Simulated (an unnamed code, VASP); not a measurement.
# Cross-check of Al11In11B10As32 (random zinc-blende (B, In, Al)As solid solution) between VASP and the unnamed code

One calculation is typed for both programs; each brings its own data sets. How far apart do they land? Of the first pair: The structure shown is the end of the unnamed-code relaxation below.

Calculated with the unnamed code; plane waves, with VASP 6.6.1 beside it; PBE.

## 1. Set-up

The cell holds 64 atoms: 10 B, 32 As, 11 Al and 11 In. Cell: a = 11.017 Å, b = 11.260 Å, c = 11.156 Å, α = 89.8°, β = 90.1°, γ = 89.8°. As first built, before any earlier steps moved the atoms or strained the cell (in the runner's words): zinc-blende lattice (a = 5.499 A, the mean of the end members), 2 x 2 x 2 cells, metal sites filled at random with 10 B, 11 In, 11 Al; every coordinate displaced by a Gaussian of 0.05 A.

## 2. The unnamed code: relaxation, PBE

The unnamed code runs on its PAW soft_1 files.

This run makes the geometry at which the two programs are then compared.

input.yaml

```yaml
crystal:
  lattice:
    - [11.01739, 0.01926, -0.00505]
    - [0.01907, 11.25953, 0.02174]
    - [-0.005, 0.02174, 11.15577]
  atoms:
    - { symbol: B, position: [0.00046, 0.01857, 0.01248] }
    - { symbol: As, position: [0.13781, 0.11729, 0.1186] }
    - { symbol: Al, position: [0.00272, 0.23996, 0.23927] }
    - { symbol: As, position: [0.13729, 0.37379, 0.35362] }
    - { symbol: B, position: [0.26243, 0.01527, 0.23699] }
    - { symbol: As, position: [0.38677, 0.11622, 0.35536] }
    - { symbol: B, position: [0.24847, 0.23039, 0.01438] }
    - { symbol: As, position: [0.35732, 0.34272, 0.13536] }
    - { symbol: Al, position: [0.99766, 0.00665, 0.4931] }
    - { symbol: As, position: [0.10537, 0.13601, 0.63619] }
    - { symbol: B, position: [0.00778, 0.23616, 0.77101] }
    - { symbol: As, position: [0.13946, 0.33011, 0.87952] }
    - { symbol: In, position: [0.25437, 0.99459, 0.75934] }
    - { symbol: As, position: [0.37445, 0.12548, 0.92001] }
    - { symbol: Al, position: [0.24843, 0.24203, 0.49303] }
    - { symbol: As, position: [0.35839, 0.37206, 0.62807] }
    - { symbol: In, position: [0.0049, 0.48223, 0.99791] }
    - { symbol: As, position: [0.15434, 0.59949, 0.13504] }
    - { symbol: In, position: [0.00653, 0.75825, 0.24433] }
    - { symbol: As, position: [0.14761, 0.91489, 0.35442] }
    - { symbol: B, position: [0.25192, 0.47303, 0.24053] }
    - { symbol: As, position: [0.35172, 0.59449, 0.34297] }
    - { symbol: Al, position: [0.25093, 0.75976, 0.01236] }
    - { symbol: As, position: [0.37263, 0.91088, 0.12321] }
    - { symbol: In, position: [0.0105, 0.49971, 0.50798] }
    - { symbol: As, position: [0.13205, 0.64121, 0.64719] }
    - { symbol: Al, position: [0.99574, 0.76408, 0.7609] }
    - { symbol: As, position: [0.09517, 0.88505, 0.91318] }
    - { symbol: Al, position: [0.24397, 0.4934, 0.76336] }
    - { symbol: As, position: [0.36918, 0.63873, 0.87069] }
    - { symbol: In, position: [0.25639, 0.75313, 0.4832] }
    - { symbol: As, position: [0.4112, 0.89017, 0.59116] }
    - { symbol: B, position: [0.49466, 0.01818, 0.01982] }
    - { symbol: As, position: [0.62209, 0.12578, 0.12495] }
    - { symbol: B, position: [0.49258, 0.23243, 0.23995] }
    - { symbol: As, position: [0.60309, 0.35162, 0.34258] }
    - { symbol: B, position: [0.74271, 0.01644, 0.23936] }
    - { symbol: As, position: [0.86681, 0.10861, 0.34904] }
    - { symbol: B, position: [0.75484, 0.23437, 0.00518] }
    - { symbol: As, position: [0.85608, 0.3463, 0.11685] }
    - { symbol: B, position: [0.50822, 0.00696, 0.47345] }
    - { symbol: As, position: [0.60591, 0.10471, 0.60351] }
    - { symbol: In, position: [0.49639, 0.23831, 0.75802] }
    - { symbol: As, position: [0.65444, 0.34752, 0.89043] }
    - { symbol: Al, position: [0.74329, 0.01057, 0.75504] }
    - { symbol: As, position: [0.88736, 0.13138, 0.89303] }
    - { symbol: In, position: [0.75396, 0.24607, 0.49675] }
    - { symbol: As, position: [0.90177, 0.35112, 0.65747] }
    - { symbol: In, position: [0.49698, 0.48506, 0.00431] }
    - { symbol: As, position: [0.6336, 0.6268, 0.12655] }
    - { symbol: In, position: [0.4945, 0.75959, 0.25209] }
    - { symbol: As, position: [0.63565, 0.90853, 0.36955] }
    - { symbol: Al, position: [0.74285, 0.48435, 0.24223] }
    - { symbol: As, position: [0.85863, 0.62007, 0.37267] }
    - { symbol: In, position: [0.74754, 0.7775, 0.99402] }
    - { symbol: As, position: [0.87333, 0.92261, 0.12567] }
    - { symbol: In, position: [0.49736, 0.49538, 0.49256] }
    - { symbol: As, position: [0.63486, 0.62421, 0.63443] }
    - { symbol: Al, position: [0.50362, 0.7638, 0.74774] }
    - { symbol: As, position: [0.58939, 0.91499, 0.88707] }
    - { symbol: Al, position: [0.76078, 0.48534, 0.75754] }
    - { symbol: As, position: [0.87371, 0.62731, 0.86891] }
    - { symbol: Al, position: [0.74614, 0.75948, 0.49876] }
    - { symbol: As, position: [0.873, 0.88228, 0.62637] }
kpoints:
  mp_grid: { grid: [1, 1, 1] }
hamiltonian:
  xc: pbe
  pseudopotentials: { kind: paw, paw: { folder: soft_1 } }
scf:
  occupations: { method: fermi_dirac, width: 0.025 }
output:
  forces: true
  eigenvalues: true
  stress: true
relax:
  f_tol: 0.05
  max_steps: 70
```

On the command line:

```console
> dft run input.yaml --threads 4 --pin off --max-ram 8192MiB --backend cpu --events-out ev --progress --plain --runs-dir out
```

Numbers of over 12 decimals in the logs are rounded to 6 here.

Log:

```text
Warning: output.stress: scf.convergence.dr2_threshold = 1e-7 eV (the SCF's general default) is looser than the 6.4e-9 eV advised for a printed stress (1e-10 eV for each atom of the cell: 64). What an SCF threshold leaves in a stress goes as its square root, and in the free energy as the threshold itself, and one threshold admits the most on a small cell: [figures from the program's tests cut] Every solve of this run  [...]
Engine: dft, x86_64-unknown-linux-gnu
Pseudopotentials: kind: paw
Pseudopotential: B, paw, valence charge 3, recommended cutoff 420 eV (normal), soft_1/B.paw
Pseudopotential: As, paw, valence charge 15, recommended cutoff 420 eV (normal), soft_1/As.paw
Pseudopotential: Al, paw, valence charge 3, recommended cutoff 420 eV (normal), soft_1/Al.paw
Pseudopotential: In, paw, valence charge 13, recommended cutoff 420 eV (normal), soft_1/In.paw
Functional definition: PBE
  parameter kappa = 0.804
  parameter beta = 0.066725
  exchange = pbe_x(kappa = kappa, mu = beta*pi^2/3)
  correlation = pbe_c(beta = beta)
Crystal: 64 atoms, lattice volume = 1383.871 Å³
Basis set: ecut = 420 eV, 27075 PW (Γ), exchange–correlation on 150×160×150 points (8 copies of the dense FFT grid, shifted against one another)
Bands: 412, of which v1, the nominal top of the filled ones, is band 343 counted from 1 (342 counted from 0)
Symmetry: 1 space group operations
Space group: P1 (ITA 1), of the structure as read, at distance tolerance 1.1e-4 Å
k-points: 1
Non-local potential: B, projectors of the file, l = 0: 2, l = 1: 2, l = 2: 1
Non-local potential: As, projectors of the file, l = 0: 2, l = 1: 2, l = 2: 3, l = 3: 1
Non-local potential: Al, projectors of the file, l = 0: 2, l = 1: 2, l = 2: 1
Non-local potential: In, projectors of the file, l = 0: 2, l = 1: 2, l = 2: 2, l = 3: 1
PAW form: soft (Blöchl's): semilocal exchange-correlation on the pseudo side does not see the compensation charge
PAW one-centre angular grid: B, 110 points (default); XC on 64 Gauss nodes
PAW one-centre angular grid: As, 590 points (default); XC on 64 Gauss nodes
PAW one-centre angular grid: Al, 110 points (default); XC on 64 Gauss nodes
PAW one-centre angular grid: In, 590 points (default); XC on 64 Gauss nodes
Initial density: superposition of atomic densities (chi_scale 0.1, normalization cell, long waves kept (reshape's long-wave potential 0.43 eV rms))
Initial wavefunctions: pseudopotential atomic-orbital guess
Functional: x = pbe(κ = 0.804, μ = 0.219515), c = pbe(β = 0.066725)
SCF iter   1: F=—  HF=-224453.412304 eV  |F-HF|=—  |Δ(HF+E_count)|=         —  Δρ=4.04e-2  dr2=3.54e1  ethr=3.10e-3  ⟨swp⟩=6.0  Hψ=1593  notcnv=0  defer=37
preconditioner: auto → Resta (q_TF=auto, 2.427 Å⁻¹)  ε∞=3.8  [insulator: Δε(μ)=0.375 eV  Ē_g=11.513 eV  σ=0.025 eV  W_gap=1.00  n_scr=340 (ndim 8)  ℏωp=19.1 eV  f_vac=0.000  D(μ)=0.09/eV (n_scr^D=0)  ε∞_Penn≈3.8]
SCF iter   2: F=—  HF=-224447.367622 eV  |F-HF|=—  |Δ(HF+E_count)|=    6.04e0  Δρ=2.20e-2  dr2=6.96e0  ethr=3.10e-3  ⟨swp⟩=3.0  Hψ=563  notcnv=0  defer=58
SCF iter   3: F=—  HF=-224446.148959 eV  |F-HF|=—  |Δ(HF+E_count)|=    1.22e0  Δρ=6.65e-3  dr2=1.14e0  ethr=1.01e-3  ⟨swp⟩=3.0  Hψ=671  notcnv=0  defer=58
SCF iter   4: F=—  HF=-224446.022900 eV  |F-HF|=—  |Δ(HF+E_count)|=   1.26e-1  Δρ=1.85e-3  dr2=8.54e-2  ethr=1.66e-4  ⟨swp⟩=3.0  Hψ=718  notcnv=0  defer=58
SCF iter   5: F=—  HF=-224446.043240 eV  |F-HF|=—  |Δ(HF+E_count)|=   2.03e-2  Δρ=7.65e-4  dr2=1.02e-2  ethr=1.24e-5  ⟨swp⟩=2.0  Hψ=828  notcnv=0  defer=58
SCF iter   6: F=—  HF=-224446.054402 eV  |F-HF|=—  |Δ(HF+E_count)|=   1.12e-2  Δρ=2.54e-4  dr2=2.08e-3  ethr=1.49e-6  ⟨swp⟩=2.0  Hψ=708  notcnv=0  defer=58
SCF iter   7: F=—  HF=-224446.055280 eV  |F-HF|=—  |Δ(HF+E_count)|=   8.79e-4  Δρ=8.94e-5  dr2=1.90e-4  ethr=3.02e-7  ⟨swp⟩=2.0  Hψ=698  notcnv=0  defer=58
SCF iter   8: F=—  HF=-224446.055435 eV  |F-HF|=—  |Δ(HF+E_count)|=   1.54e-4  Δρ=2.90e-5  dr2=2.62e-5  ethr=2.77e-8  ⟨swp⟩=2.0  Hψ=698  notcnv=0  defer=58
[...]
--- Relaxed structure (2 steps of the walk, 2 accepted, 0 SCFs on fresh bases) ---
  F+E_penalty+E_count = -224446.05809492 eV   max|allowed force component| = 4.009e-2 eV/Å
  atoms:
    - { symbol: B, position: [0.000673966, 0.018489, 0.012133] }
    - { symbol: As, position: [0.137586, 0.117169, 0.118598] }
    - { symbol: Al, position: [0.00258798, 0.240029, 0.239491] }
    - { symbol: As, position: [0.136766, 0.374109, 0.353696] }
    - { symbol: B, position: [0.262084, 0.015493, 0.237182] }
    - { symbol: As, position: [0.386589, 0.116383, 0.355160] }
    - { symbol: B, position: [0.248636, 0.230567, 0.014971] }
    - { symbol: As, position: [0.357717, 0.342674, 0.135840] }
    - { symbol: Al, position: [0.997876, 0.00670201, 0.493541] }
    - { symbol: As, position: [0.105875, 0.135786, 0.636891] }
    - { symbol: B, position: [0.00794866, 0.235563, 0.771816] }
    - { symbol: As, position: [0.140114, 0.329679, 0.879615] }
    - { symbol: In, position: [0.255833, 0.993858, 0.759564] }
    - { symbol: As, position: [0.374330, 0.125421, 0.920577] }
    - { symbol: Al, position: [0.247906, 0.241684, 0.492618] }
    - { symbol: As, position: [0.357418, 0.371910, 0.627768] }
    - { symbol: In, position: [0.00491403, 0.482067, 0.997493] }
    - { symbol: As, position: [0.154248, 0.599373, 0.134981] }
    - { symbol: In, position: [0.0061337, 0.758434, 0.243731] }
    - { symbol: As, position: [0.147349, 0.914831, 0.354381] }
    - { symbol: B, position: [0.251836, 0.472910, 0.240528] }
    - { symbol: As, position: [0.351504, 0.594264, 0.343254] }
    - { symbol: Al, position: [0.250754, 0.759778, 0.012613] }
    - { symbol: As, position: [0.372219, 0.911176, 0.123305] }
    - { symbol: In, position: [0.010604, 0.499741, 0.508573] }
    - { symbol: As, position: [0.132826, 0.641343, 0.647554] }
    - { symbol: Al, position: [0.995633, 0.764153, 0.760675] }
    - { symbol: As, position: [0.095208, 0.885043, 0.912668] }
    - { symbol: Al, position: [0.243968, 0.493297, 0.763924] }
    - { symbol: As, position: [0.369099, 0.639176, 0.870700] }
    - { symbol: In, position: [0.256294, 0.753183, 0.482873] }
    - { symbol: As, position: [0.411746, 0.890577, 0.591017] }
    - { symbol: B, position: [0.494706, 0.018370, 0.020462] }
    - { symbol: As, position: [0.622326, 0.125775, 0.125331] }
    - { symbol: B, position: [0.492879, 0.232438, 0.239956] }
    - { symbol: As, position: [0.603182, 0.351972, 0.342596] }
    - { symbol: B, position: [0.743118, 0.016437, 0.239154] }
    - { symbol: As, position: [0.866918, 0.108457, 0.349394] }
    - { symbol: B, position: [0.754493, 0.233904, 0.00527535] }
    - { symbol: As, position: [0.855953, 0.346038, 0.116592] }
    - { symbol: B, position: [0.508531, 0.00695875, 0.472644] }
    - { symbol: As, position: [0.605847, 0.104847, 0.602978] }
    - { symbol: In, position: [0.495730, 0.238405, 0.757845] }
    - { symbol: As, position: [0.654522, 0.347474, 0.890494] }
    - { symbol: Al, position: [0.742859, 0.010597, 0.754896] }
    - { symbol: As, position: [0.886822, 0.131037, 0.893125] }
    - { symbol: In, position: [0.754303, 0.247226, 0.496594] }
    - { symbol: As, position: [0.902132, 0.350290, 0.657901] }
    - { symbol: In, position: [0.496760, 0.485238, 0.00424491] }
    - { symbol: As, position: [0.634256, 0.627140, 0.126565] }
    - { symbol: In, position: [0.494230, 0.760051, 0.252308] }
    - { symbol: As, position: [0.636437, 0.908471, 0.369268] }
    - { symbol: Al, position: [0.743249, 0.484382, 0.242154] }
    - { symbol: As, position: [0.858464, 0.620160, 0.372703] }
    - { symbol: In, position: [0.747466, 0.777569, 0.993358] }
    - { symbol: As, position: [0.873413, 0.922566, 0.125165] }
    - { symbol: In, position: [0.497431, 0.495274, 0.492891] }
    - { symbol: As, position: [0.634893, 0.624133, 0.634228] }
    - { symbol: Al, position: [0.503755, 0.764034, 0.747542] }
    - { symbol: As, position: [0.588450, 0.915370, 0.886699] }
    - { symbol: Al, position: [0.760513, 0.484981, 0.757015] }
    - { symbol: As, position: [0.873342, 0.627057, 0.868406] }
    - { symbol: Al, position: [0.746042, 0.759529, 0.498723] }
    - { symbol: As, position: [0.872802, 0.882430, 0.626422] }
```

It took 23 s on 4 threads of AMD EPYC 9R14 (Zen 4), shared host; peak memory 2 GiB.

In the SCF lines HF is the Harris–Foulkes energy and dr2 the Hartree energy of the density residual, in eV; the loop may stop once dr2 is under the threshold and the program's other checks hold. Hψ counts applications of the Hamiltonian.

## 3. VASP: single point, PBE, relaxed atoms in a fixed cell, pair 1

The same cell, functional, mesh and smearing now go to VASP, with its own data sets.

Lines of VASP's logs that name or quote its potential files are left out.

INCAR

```
SYSTEM = Al11In11B10As32
PREC = Accurate
ENCUT = 500
EDIFF = 1E-06
NELM = 120
ISMEAR = -1
SIGMA = 0.025
LREAL = Auto
ALGO = Normal
GGA = PE
NBANDS = 232
LORBIT = 11
LWAVE = .FALSE.
LCHARG = .FALSE.
ISIF = 2
LASPH = .TRUE.
GGA_COMPAT = .FALSE.
EFERMI = MIDGAP
NCORE = 2
```

POSCAR

```
Al11In11B10As32
1.0
   11.0173900000      0.0192600000     -0.0050500000
    0.0190700000     11.2595300000      0.0217400000
   -0.0050000000      0.0217400000     11.1557700000
B As Al In
10 32 11 11
Direct
    0.0006700000      0.0184900000      0.0121300000
    0.2620800000      0.0154900000      0.2371800000
    0.2486400000      0.2305700000      0.0149700000
    0.0079500000      0.2355600000      0.7718200000
    0.2518400000      0.4729100000      0.2405300000
    0.4947100000      0.0183700000      0.0204600000
    0.4928800000      0.2324400000      0.2399600000
    0.7431200000      0.0164400000      0.2391500000
    0.7544900000      0.2339000000      0.0052800000
    0.5085300000      0.0069600000      0.4726400000
    0.1375900000      0.1171700000      0.1186000000
    0.1367700000      0.3741100000      0.3537000000
    0.3865900000      0.1163800000      0.3551600000
    0.3577200000      0.3426700000      0.1358400000
    0.1058800000      0.1357900000      0.6368900000
    0.1401100000      0.3296800000      0.8796100000
    0.3743300000      0.1254200000      0.9205800000
    0.3574200000      0.3719100000      0.6277700000
    0.1542500000      0.5993700000      0.1349800000
    0.1473500000      0.9148300000      0.3543800000
    0.3515000000      0.5942600000      0.3432500000
    0.3722200000      0.9111800000      0.1233100000
    0.1328300000      0.6413400000      0.6475500000
    0.0952100000      0.8850400000      0.9126700000
    0.3691000000      0.6391800000      0.8707000000
    0.4117500000      0.8905800000      0.5910200000
    0.6223300000      0.1257800000      0.1253300000
    0.6031800000      0.3519700000      0.3426000000
    0.8669200000      0.1084600000      0.3493900000
    0.8559500000      0.3460400000      0.1165900000
    0.6058500000      0.1048500000      0.6029800000
    0.6545200000      0.3474700000      0.8904900000
    0.8868200000      0.1310400000      0.8931200000
    0.9021300000      0.3502900000      0.6579000000
    0.6342600000      0.6271400000      0.1265700000
    0.6364400000      0.9084700000      0.3692700000
    0.8584600000      0.6201600000      0.3727000000
    0.8734100000      0.9225700000      0.1251600000
    0.6348900000      0.6241300000      0.6342300000
    0.5884500000      0.9153700000      0.8867000000
    0.8733400000      0.6270600000      0.8684100000
    0.8728000000      0.8824300000      0.6264200000
    0.0025900000      0.2400300000      0.2394900000
    0.9978800000      0.0067000000      0.4935400000
    0.2479100000      0.2416800000      0.4926200000
    0.2507500000      0.7597800000      0.0126100000
    0.9956300000      0.7641500000      0.7606800000
    0.2439700000      0.4933000000      0.7639200000
    0.7428600000      0.0106000000      0.7549000000
    0.7432500000      0.4843800000      0.2421500000
    0.5037500000      0.7640300000      0.7475400000
    0.7605100000      0.4849800000      0.7570200000
    0.7460400000      0.7595300000      0.4987200000
    0.2558300000      0.9938600000      0.7595600000
    0.0049100000      0.4820700000      0.9974900000
    0.0061300000      0.7584300000      0.2437300000
    0.0106000000      0.4997400000      0.5085700000
    0.2562900000      0.7531800000      0.4828700000
    0.4957300000      0.2384000000      0.7578500000
    0.7543000000      0.2472300000      0.4965900000
    0.4967600000      0.4852400000      0.0042400000
    0.4942300000      0.7600500000      0.2523100000
    0.7474700000      0.7775700000      0.9933600000
    0.4974300000      0.4952700000      0.4928900000
```

KPOINTS

```
Automatic mesh
0
Gamma
1 1 1
0 0 0
```

PAW data sets: B, As, Al and In_d (PBE family, release 64).

On the command line:

```console
> mpirun -np 8 vasp_gam
```

Log:

```text
[banner, memory and clock lines left out]
running    8 mpi-ranks, on    1 nodes
[...]
LDA part: xc-table for (Slater+PW92), standard interpolation
 POSCAR, INCAR and KPOINTS ok, starting setup
[...]
entering main loop
       N       E                     dE             d eps       ncg     rms          rms(c)
DAV:   1     0.421949456545E+04    0.42195E+04   -0.15143E+05   464   0.166E+03
DAV:   2     0.651240537888E+03   -0.35683E+04   -0.34220E+04   472   0.418E+02
DAV:   3    -0.193223168584E+03   -0.84446E+03   -0.77436E+03   560   0.201E+02
DAV:   4    -0.292766563083E+03   -0.99543E+02   -0.96932E+02   624   0.669E+01
[...]
DAV:  30    -0.286468423097E+03    0.96389E-05   -0.67276E-06   480   0.570E-03    0.460E-02
DAV:  31    -0.286468420070E+03    0.30277E-05   -0.56123E-06   464   0.391E-03    0.270E-02
DAV:  32    -0.286468419096E+03    0.97336E-06   -0.44475E-07   280   0.176E-03
   1 F= -.28646842E+03 E0= -.28646837E+03  d E =-.999666E-04
```

From OUTCAR (step 3):

```text
  Total       10.8437316      6.1773107      6.2288921     -0.0952561     -0.0930794      0.2172879
  in kB       12.5543380      7.1517858      7.2115043     -0.1102829     -0.1077627      0.2515652
  external PRESSURE =       8.9725427 kB  Pullay stress =       0.0000000 kB

 POSITION                                       TOTAL-FORCE (eV/Angst)
 -----------------------------------------------------------------------------------
      0.00767      0.20847      0.13572        -0.002802      0.007483      0.009742
      2.88655      0.18461      2.64494         0.004118      0.020416     -0.002750
      2.74369      2.60122      0.17076        -0.005332      0.017903     -0.010120
      0.08822      2.66923      8.61533        -0.018795     -0.009310      0.005678
      2.78244      5.33482      2.69231         0.020918     -0.013094     -0.008636
      5.45066      0.21681      0.22615         0.013902      0.006377      0.025719
      5.43348      2.63187      2.67950        -0.016466     -0.009092     -0.026038
      8.18636      0.20462      2.66451        -0.029136     -0.008489     -0.003762
      8.31694      2.64825      0.06018        -0.007735     -0.040674      0.012135
      5.60044      0.09844      5.27025        -0.011431      0.023572     -0.003925
      1.51752      1.32451      1.32493        -0.013428      0.003141      0.020368
      1.51221      4.22263      3.95324        -0.018268     -0.016445      0.001721
      4.25966      1.32555      3.96266        -0.002760     -0.020132      0.007396
      3.94700      3.86815      1.52104        -0.001533     -0.002801     -0.013007
[...]
-----------------------------------------------------------------------------------
    total drift:                                0.008072      0.008087      0.024876

  FREE ENERGIE OF THE ION-ELECTRON SYSTEM (eV)
  ---------------------------------------------------
  free  energy   TOTEN  =      -286.4684190964 eV

  energy  without entropy=     -286.4683191298  energy(sigma->0) =     -286.46836911

[... 2 further parts left out ...]
```

The run ends at a pressure of 0.90 GPa, with forces up to 0.054 eV/Å.

## 4. Comparison

Known differences besides the potentials themselves: the data sets hold 686 valence electrons in the unnamed code (on its PAW soft_1 files) and 366 in VASP; the cutoff is 420 eV in the unnamed code and 500 eV in VASP (PREC = Accurate, projectors in real space). Total energies have different zeros and are not compared.

The two programs side by side:

```
              quantity  unnamed  VASP  difference
        pressure (GPa)    0.72   0.90       -0.17
gap on the k mesh (eV)   0.468  0.465      +0.003
```

The largest component of a force difference here is 29 meV/Å. A gap on the mesh is an upper bound, since the band edges may lie between its points. VASP's last cycles still show a density residual of 3e-03, so its state may not be settled.

[end of part 1 of 3]

[Lines on the potential files, build, host, timing and source positions are cut from VASP's logs without a mark.]

[Logs are printed without paths, hosts, clocks, repeated set-up lines and the standing remarks that a program may print on its own settings, such as how far it seeks lower states.]

[Hosts, paths, dates, database ids (printed as entryN), source tags and the programs' standing remarks are cut or masked in the printed files.]

[VASP runs that did not converge can be left out without a line of their own.]
